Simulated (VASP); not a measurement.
A convergence study with VASP on Si (space group no. 227 when undisturbed): a few settings are varied, all else stays as given below, so the limit is that of these other settings. One atom is moved off its site, so that forces are finite.

```
CELL_PARAMETERS angstrom
      0.00000     2.70735     2.70735
      2.70735     0.00000     2.70735
      2.70735     2.70735     0.00000
ATOMIC_POSITIONS crystal
  Si 0.00533 0.00533 0.00533
  Si 0.25000 0.25000 0.25000
```

Method: PBEsol GGA, VASP's PBE PAW potentials (set 64) (plane waves; VASP). The last row used: 300 eV cut-off, 8×8×8 Γ-centred mesh, Fermi-Dirac smearing of 0.020 eV, potentials Si.

E is VASP's energy extrapolated to zero smearing, not the free energy. SIGMA is the Fermi-Dirac width in eV. Gaps are read on the run's mesh, which can miss a band edge.

```csv
setting,E (eV/atom),pressure (GPa),largest force (eV/Å),gap on the mesh (eV),irreducible k-points
SIGMA = 1.0,-5.5691,3.52,0.544,0.419,65
SIGMA = 0.5,-5.7004,1.11,0.644,0.369,65
SIGMA = 0.2,___,___,___,___,65
SIGMA = 0.1,___,___,___,___,65
SIGMA = 0.02,-5.7320,1.12,0.739,0.339,65
```

Task: Some entries are withheld; supply them.

Result: 
- SIGMA = 0.2, E (eV/atom): -5.7301
- SIGMA = 0.2, pressure (GPa): 1.03
- SIGMA = 0.2, largest force (eV/Å): 0.706
- SIGMA = 0.2, gap on the mesh (eV): 0.345
- SIGMA = 0.1, E (eV/atom): -5.7317
- SIGMA = 0.1, pressure (GPa): 1.10
- SIGMA = 0.1, largest force (eV/Å): 0.728
- SIGMA = 0.1, gap on the mesh (eV): 0.340

VASP warned of too few bands at SIGMA = 1.0.

Left out are rungs that failed or repeat a setting and relaxations that didn't move; long series are thinned to 24 rows.

The structure is a typed Si crystal (space group no. 227). The cell was not relaxed at this level, it is distorted from the ideal structure.
